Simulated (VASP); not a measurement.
OSZICAR of a VASP run on Zn35S36:

**OSZICAR**
```
...
DAV:   3    -0.534146825420E+02   -0.16033E+04   -0.14919E+04  1688   0.211E+02
DAV:   4    -0.245791467573E+03   -0.19238E+03   -0.18980E+03  1760   0.762E+01
DAV:   5    -0.252357855166E+03   -0.65664E+01   -0.65279E+01  1720   0.139E+01    0.409E+01
RMM:   6    -0.236121407525E+03    0.16236E+02   -0.45561E+01  1536   0.129E+01    0.320E+01
RMM:   7    -0.235423457369E+03    0.69795E+00   -0.24335E+01  1536   0.866E+00    0.113E+01
RMM:   8    -0.235739919130E+03   -0.31646E+00   -0.44325E+00  1553   0.396E+00    0.568E+00
RMM:   9    -0.235477154226E+03    0.26276E+00   -0.14587E+00  1542   0.245E+00    0.317E+00
RMM:  10    -0.235506204668E+03   -0.29050E-01   -0.30570E-01  1537   0.106E+00    0.167E+00
RMM:  11    -0.235489102397E+03    0.17102E-01   -0.10690E-01  1566   0.470E-01    0.115E+00
RMM:  12    -0.235485916475E+03    0.31859E-02   -0.36811E-02  1728   0.251E-01    0.776E-01
RMM:  13    -0.235486788045E+03   -0.87157E-03   -0.18403E-02  1579   0.166E-01    0.540E-01
RMM:  14    -0.235487190089E+03   -0.40204E-03   -0.66533E-03  1577   0.106E-01    0.435E-01
RMM:  15    -0.235486733515E+03    0.45657E-03   -0.39740E-03  1587   0.700E-02    0.226E-01
RMM:  16    -0.235486623988E+03    0.10953E-03   -0.89023E-04  1546   0.482E-02    0.951E-02
RMM:  17    -0.235486650148E+03   -0.26159E-04   -0.20044E-04  1553   0.250E-02    0.719E-02
RMM:  18    -0.235486659786E+03   -0.96379E-05   -0.89795E-05  1388   0.142E-02
   1 F= -.23548666E+03 E0= -.23547114E+03  d E =-.235487E+03  mag=     1.0000
       N       E                     dE             d eps       ncg     rms          rms(c)
DAV:   1    -0.235622321995E+03   -0.13567E+00   -0.49368E+01  1664   0.111E+01    0.225E+00
RMM:   2    -0.235666164785E+03   -0.43843E-01   -0.52041E-01  1536   0.140E+00    0.630E-01
RMM:   3    -0.235673159441E+03   -0.69947E-02   -0.90714E-02  1543   0.557E-01    0.459E-01
RMM:   4    -0.235673796129E+03   -0.63669E-03   -0.18845E-02  1583   0.300E-01    0.422E-01
RMM:   5    -0.235673083715E+03    0.71241E-03   -0.48945E-03  1536   0.143E-01    0.208E-01
RMM:   6    -0.235673305690E+03   -0.22198E-03   -0.27811E-03  1541   0.742E-02    0.152E-01
RMM:   7    -0.235673200595E+03    0.10510E-03   -0.60341E-04  1552   0.420E-02    0.904E-02
RMM:   8    -0.235673197215E+03    0.33802E-05   -0.25248E-04  1571   0.235E-02    0.667E-02
RMM:   9    -0.235673179134E+03    0.18082E-04   -0.15009E-04  1496   0.186E-02    0.313E-02
RMM:  10    -0.235673184810E+03   -0.56768E-05   -0.69463E-05  1235   0.142E-02
   2 F= -.23567318E+03 E0= -.23565876E+03  d E =-.186525E+00  mag=     1.0000
       N       E                     dE             d eps       ncg     rms          rms(c)
DAV:   1    -0.235692288853E+03   -0.19110E-01   -0.29881E+01  1616   0.867E+00    0.176E+00
RMM:   2    -0.235718662297E+03   -0.26373E-01   -0.30994E-01  1536   0.107E+00    0.505E-01
RMM:   3    -0.235722691249E+03   -0.40290E-02   -0.52656E-02  1538   0.428E-01    0.350E-01
RMM:   4    -0.235723032433E+03   -0.34118E-03   -0.10770E-02  1574   0.227E-01    0.320E-01
RMM:   5    -0.235722645358E+03    0.38708E-03   -0.28118E-03  1536   0.111E-01    0.143E-01
RMM:   6    -0.235722768160E+03   -0.12280E-03   -0.15306E-03  1538   0.561E-02    0.104E-01
RMM:   7    -0.235722732170E+03    0.35990E-04   -0.28112E-04  1553   0.293E-02    0.668E-02
RMM:   8    -0.235722723376E+03    0.87941E-05   -0.15182E-04  1473   0.175E-02    0.430E-02
RMM:   9    -0.235722716777E+03    0.65985E-05   -0.80661E-05  1262   0.143E-02
   3 F= -.23572272E+03 E0= -.23570859E+03  d E =-.236057E+00  mag=     1.0000
       N       E                     dE             d eps       ncg     rms          rms(c)
DAV:   1    -0.235722783113E+03   -0.59738E-04   -0.72616E-02  1712   0.431E-01    0.778E-02
RMM:   2    -0.235722854450E+03   -0.71337E-04   -0.79526E-04  1536   0.564E-02    0.239E-02
RMM:   3    -0.235722862888E+03   -0.84381E-05   -0.12544E-04  1492   0.216E-02    0.208E-02
RMM:   4    -0.235722863712E+03   -0.82371E-06   -0.28093E-05   999   0.116E-02
   4 F= -.23572286E+03 E0= -.23570873E+03  d E =-.236204E+00  mag=     1.0000
       N       E                     dE             d eps       ncg     rms          rms(c)
DAV:   1    -0.235733336517E+03   -0.10474E-01   -0.34147E+00  1584   0.298E+00    0.744E-01
RMM:   2    -0.235739637358E+03   -0.63008E-02   -0.72859E-02  1536   0.475E-01    0.205E-01
RMM:   3    -0.235740757283E+03   -0.11199E-02   -0.13098E-02  1540   0.206E-01    0.186E-01
RMM:   4    -0.235740836069E+03   -0.78787E-04   -0.24439E-03  1566   0.107E-01    0.149E-01
RMM:   5    -0.235740763752E+03    0.72317E-04   -0.68862E-04  1536   0.578E-02    0.456E-02
RMM:   6    -0.235740790669E+03   -0.26917E-04   -0.22620E-04  1533   0.260E-02    0.320E-02
RMM:   7    -0.235740784184E+03    0.64855E-05   -0.39187E-05  1122   0.122E-02
   5 F= -.23574078E+03 E0= -.23572667E+03  d E =-.179205E-01  mag=     1.0000
       N       E                     dE             d eps       ncg     rms          rms(c)
DAV:   1    -0.235738948568E+03    0.18421E-02   -0.48311E+00  1568   0.354E+00    0.884E-01
RMM:   2    -0.235747981144E+03   -0.90326E-02   -0.10411E-01  1536   0.569E-01    0.243E-01
RMM:   3    -0.235749581096E+03   -0.16000E-02   -0.18795E-02  1542   0.246E-01    0.230E-01
RMM:   4    -0.235749676353E+03   -0.95257E-04   -0.33968E-03  1562   0.127E-01    0.184E-01
RMM:   5    -0.235749570719E+03    0.10563E-03   -0.91369E-04  1536   0.666E-02    0.726E-02
RMM:   6    -0.235749603270E+03   -0.32551E-04   -0.35547E-04  1533   0.312E-02    0.430E-02
RMM:   7    -0.235749600929E+03    0.23413E-05   -0.61791E-05  1260   0.150E-02
   6 F= -.23574960E+03 E0= -.23573551E+03  d E =-.267372E-01  mag=     1.0000
       N       E                     dE             d eps       ncg     rms          rms(c)
DAV:   1    -0.235749492531E+03    0.11074E-03   -0.10855E-01  1680   0.532E-01    0.141E-01
RMM:   2    -0.235749705517E+03   -0.21299E-03   -0.25640E-03  1536   0.903E-02    0.437E-02
RMM:   3    -0.235749750320E+03   -0.44803E-04   -0.49251E-04  1539   0.395E-02    0.376E-02
RMM:   4    -0.235749753821E+03   -0.35010E-05   -0.97933E-05  1449   0.211E-02
   7 F= -.23574975E+03 E0= -.23573566E+03  d E =-.268901E-01  mag=     1.0000
       N       E                     dE             d eps       ncg     rms          rms(c)
DAV:   1    -0.235754336896E+03   -0.45866E-02   -0.26466E+00  1584   0.253E+00    0.456E-01
RMM:   2    -0.235758298870E+03   -0.39620E-02   -0.46690E-02  1536   0.328E-01    0.125E-01
RMM:   3    -0.235759175431E+03   -0.87656E-03   -0.93148E-03  1551   0.139E-01    0.187E-01
RMM:   4    -0.235759192476E+03   -0.17045E-04   -0.11807E-03  1593   0.654E-02    0.146E-01
RMM:   5    -0.235759099890E+03    0.92586E-04   -0.46561E-04  1545   0.347E-02    0.492E-02
RMM:   6    -0.235759126471E+03   -0.26581E-04   -0.27117E-04  1399   0.189E-02    0.428E-02
RMM:   7    -0.235759109313E+03    0.17158E-04   -0.32026E-05  1011   0.103E-02    0.317E-02
RMM:   8    -0.235759099034E+03    0.10279E-04   -0.46593E-05  1054   0.754E-03    0.139E-02
RMM:   9    -0.235759100043E+03   -0.10086E-05   -0.22336E-05   980   0.680E-03
   8 F= -.23575910E+03 E0= -.23574501E+03  d E =-.934622E-02  mag=     1.0000
       N       E                     dE             d eps       ncg     rms          rms(c)
DAV:   1    -0.235756693853E+03    0.24052E-02   -0.54580E+00  1592   0.364E+00    0.683E-01
RMM:   2    -0.235764905415E+03   -0.82116E-02   -0.96820E-02  1536   0.474E-01    0.174E-01
RMM:   3    -0.235766703636E+03   -0.17982E-02   -0.19219E-02  1553   0.201E-01    0.259E-01
RMM:   4    -0.235766756768E+03   -0.53132E-04   -0.25525E-03  1592   0.954E-02    0.209E-01
RMM:   5    -0.235766562943E+03    0.19383E-03   -0.10553E-03  1552   0.514E-02    0.637E-02
RMM:   6    -0.235766627734E+03   -0.64791E-04   -0.51289E-04  1560   0.271E-02    0.638E-02
RMM:   7    -0.235766585364E+03    0.42370E-04   -0.70116E-05  1173   0.144E-02    0.448E-02
RMM:   8    -0.235766568951E+03    0.16413E-04   -0.65295E-05  1113   0.945E-03    0.229E-02
RMM:   9    -0.235766567775E+03    0.11761E-05   -0.45281E-05  1090   0.920E-03
   9 F= -.23576657E+03 E0= -.23575248E+03  d E =-.168140E-01  mag=     1.0000
       N       E                     dE             d eps       ncg     rms          rms(c)
DAV:   1    -0.235765395780E+03    0.11732E-02   -0.11266E+00  1632   0.166E+00    0.293E-01
RMM:   2    -0.235767093960E+03   -0.16982E-02   -0.19839E-02  1536   0.215E-01    0.797E-02
RMM:   3    -0.235767460263E+03   -0.36630E-03   -0.39440E-03  1549   0.910E-02    0.114E-01
RMM:   4    -0.235767457859E+03    0.24035E-05   -0.46954E-04  1583   0.425E-02    0.900E-02
RMM:   5    -0.235767420445E+03    0.37414E-04   -0.21229E-04  1467   0.236E-02    0.279E-02
RMM:   6    -0.235767434135E+03   -0.13690E-04   -0.10857E-04  1186   0.125E-02    0.283E-02
RMM:   7    -0.235767424454E+03    0.96807E-05   -0.16214E-05   948   0.684E-03
  10 F= -.23576742E+03 E0= -.23575333E+03  d E =-.176706E-01  mag=     1.0000
       N       E                     dE             d eps       ncg     rms          rms(c)
DAV:   1    -0.235765114711E+03    0.23194E-02   -0.38431E+00  1584   0.304E+00    0.689E-01
RMM:   2    -0.235771610921E+03   -0.64962E-02   -0.76325E-02  1536   0.465E-01    0.194E-01
RMM:   3    -0.235772928105E+03   -0.13172E-02   -0.14822E-02  1546   0.197E-01    0.204E-01
RMM:   4    -0.235772945765E+03   -0.17660E-04   -0.21488E-03  1562   0.996E-02    0.158E-01
RMM:   5    -0.235772860325E+03    0.85440E-04   -0.76876E-04  1544   0.534E-02    0.572E-02
RMM:   6    -0.235772871673E+03   -0.11348E-04   -0.21614E-04  1506   0.250E-02    0.380E-02
RMM:   7    -0.235772868175E+03    0.34983E-05   -0.46375E-05  1127   0.141E-02
  11 F= -.23577287E+03 E0= -.23575877E+03  d E =-.544372E-02  mag=     1.0000
```

### Question
Which electronic solver shows in the log?

### Answer
It is blocked Davidson (ALGO = Normal, or the opening steps of other solvers) and then RMM-DIIS (ALGO = Fast or VeryFast). The INCAR had ALGO = Fast.

### Question
How was spin treated?

### Answer
Collinear spin (ISPIN = 2): the summary line carries one mag value, 1.00 μB in the cell.

### Question
Can the final energy be trusted as converged?

### Answer
Self-consistency was reached. It stopped with EDIFF = 1E-5, NELM = 100, NSW = 60 and EDIFFG = -0.03 after 11 ionic steps (PBE GGA, plane waves, VASP's PBE PAW potentials (set 64)). The cell is charged, with a uniform compensating background. The supercell is sampled at Γ alone, which is coarse: total energies, pressure and levels can be off, energies of defects by several tenths of an eV. The run has a spin-polarised start.

The cell is a supercell with a defect, built from a database entry that may be metastable or hypothetical: vac_Zn, charge -1. The total moment is imposed (NUPDOWN), so this need not be the lowest spin state.
